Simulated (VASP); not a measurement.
VASP runs on BRh (space group P6_3/mmc) share one base input (PBE GGA, plane waves, VASP's PBE PAW potentials (set 64)) and change the settings named in each case.

POSCAR:
```
BRh
1
    3.3770700000     0.0000000000     0.0000000000
   -1.6885350000     2.9246280000     0.0000000000
    0.0000000000     0.0000000000     4.0956800000
B Rh
2 2
Direct
  0.0000000000   0.0000000000   0.0000000000
  0.0000000000   0.0000000000   0.5000000000
  0.6666670000   0.3333330000   0.7500000000
  0.3333330000   0.6666670000   0.2500000000
```

**KPOINTS**
```
Automatic mesh
0
Gamma
9 9 7
0 0 0
```

### INCAR
```
SYSTEM = BRh
PREC = Accurate
ENCUT = 520
EDIFF = 1E-6
NELM = 100
ALGO = Normal
LREAL = .FALSE.
LASPH = .TRUE.
ISMEAR = 1
SIGMA = 0.1
GGA = PE
LMAXMIX = 4
LWAVE = .FALSE.
LCHARG = .FALSE.
ISIF = 2
```

POTCAR, in this order: B Rh_pv (PBE.64 set). Program: vasp_std.

```tsv
change	pressure (GPa)	electronic steps
base run	3.41	13
EDIFF = 1E-2	3.61	9
EDIFF = 1E-3	2.93	10
EDIFF = 1E-4	2.90	10
EDIFF = 1E-5	3.38	11
EDIFF = 1E-8	3.42	15
```

Left out are runs that ran out of time, are held back, or changed the cell or the kind of run, fixed moments of cells without a moment, rows past the twelfth, gaps on odd meshes, pressures of charged cells and columns that move by less than the noise.

The structure comes from a computed database's BRh entry (P6_3/mmc); how it stands against other phases isn't given here. The cell was not relaxed at this level.
